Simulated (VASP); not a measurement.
OSZICAR of a VASP run on SiTe2 (space group P-3m1):

OSZICAR:
```
       N       E                     dE             d eps       ncg     rms          rms(c)
DAV:   1     0.525206186180E+02    0.52521E+02   -0.50652E+03   840   0.847E+02
DAV:   2    -0.794186112494E+01   -0.60462E+02   -0.56371E+02  1128   0.136E+02
DAV:   3    -0.115613581004E+02   -0.36195E+01   -0.35433E+01  1072   0.372E+01
DAV:   4    -0.116418414516E+02   -0.80483E-01   -0.80256E-01  1116   0.664E+00
DAV:   5    -0.116432843634E+02   -0.14429E-02   -0.14426E-02  1064   0.836E-01    0.905E+00
DAV:   6    -0.115837854427E+02    0.59499E-01   -0.84627E-02   920   0.202E+00    0.484E+00
DAV:   7    -0.115707103914E+02    0.13075E-01   -0.48147E-02  1016   0.145E+00    0.867E-01
DAV:   8    -0.115709332228E+02   -0.22283E-03   -0.56500E-03   976   0.555E-01
   1 F= -.11570933E+02 E0= -.11570488E+02  d E =-.133517E-02
```

Which electronic solver shows in the log?

It is blocked Davidson (ALGO = Normal, or the opening steps of other solvers). The INCAR had ALGO = Normal.

Can the final energy be trusted as converged?

Only within a loose threshold. The electronic loop met EDIFF = 1E-3 eV before its limit of NELM = 100 steps, but that is coarse beside the base run's 1E-6, and it says nothing about convergence with cutoff or k-mesh (PBE GGA, plane waves, VASP's PBE PAW potentials (set 64)).

The structure comes from a computed database's SiTe2 entry (P-3m1); how it stands against other phases isn't given here. The cell was not relaxed at this level. The run is one of a series of settings (EDIFF = 1E-3 against the base run), some of them coarse on purpose.
